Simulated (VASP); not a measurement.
Calculation: PBEsol GGA, VASP's PBE PAW potentials (set 64) (plane waves; VASP).

The input files of a VASP run:

**POSCAR**
```
Nb3Sn
1.0
  5.1679136543   0.0000000000   0.0000000000
  0.0000000000   5.1679136543   0.0000000000
  0.0000000000   0.0000000000   5.1679136543
Nb Sn
6 2
Cartesian
  1.2919784136   0.0000000000   2.5839568272
  2.5839568272   1.2919784136   0.0000000000
  2.5839568272   3.8759352407   0.0000000000
  3.8759352407   0.0000000000   2.5839568272
  0.0000000000   2.5839568272   3.8759352407
  0.0000000000   2.5839568272   1.2919784136
  2.5839568272   2.5839568272   2.5839568272
  0.0000000000   0.0000000000   0.0000000000
```

### INCAR
```
EDIFFG = -0.02
ISMEAR = 1   # Methfessel-Paxton
SIGMA = 0.1
PREC = Accurate
NSW = 40   # most ionic steps
ISIF = 3
LCHARG = .FALSE.
PSTRESS = 100
EDIFF = 1E-6   # SCF stop (eV)
ALGO = Normal   # blocked Davidson
GGA = PS   # PBEsol
LWAVE = .FALSE.
NELM = 100
ENCUT = 500   # plane-wave cut-off (eV)
LMAXMIX = 4   # l cut-off of mixed one-centre charges
LREAL = .FALSE.   # projection in real space or not
LASPH = .TRUE.
SYSTEM = Nb3Sn
IBRION = 2
```

KPOINTS:
```
Automatic
0
G
  6 6 6
0 0 0
```

POTCAR, in this order: Nb_sv Sn_d (PBE.64 set). Program: vasp_std.

Unless said otherwise, spin-orbit coupling is left out, though it shifts the bands of the heavy elements here.

Predict the energy per atom (σ→0, without the pressure–volume term) and band gap (on the k-mesh).

* **energy per atom (σ→0)**: -9466 meV/atom
* **band gap (on the k-mesh)**: none (metal, semimetal or under 0.01 eV)

### OSZICAR
```
...
DAV:   7    -0.757266200555E+02    0.28993E+00   -0.19120E+00  3936   0.722E+00    0.267E+00
DAV:   8    -0.757281165847E+02   -0.14965E-02   -0.27866E-01  4034   0.285E+00    0.486E-01
DAV:   9    -0.757283183821E+02   -0.20180E-03   -0.44973E-02  3968   0.120E+00    0.378E-01
DAV:  10    -0.757289332394E+02   -0.61486E-03   -0.62773E-03  4320   0.391E-01    0.671E-02
DAV:  11    -0.757288780613E+02    0.55178E-04   -0.44701E-04  3552   0.112E-01    0.249E-02
DAV:  12    -0.757288639496E+02    0.14112E-04   -0.47750E-05  4008   0.409E-02    0.490E-03
DAV:  13    -0.757288640685E+02   -0.11884E-06   -0.52066E-06  2680   0.134E-02
   1 F= -.67114263E+02 E0= -.67112592E+02  d E =-.671143E+02
```

The compound is Nb3Sn in the A15 structure. It was relaxed first under an external pressure of 10 GPa. With PSTRESS set, F and E0 in the last line of OSZICAR include the pressure–volume term, which the energies of the DAV lines leave out.
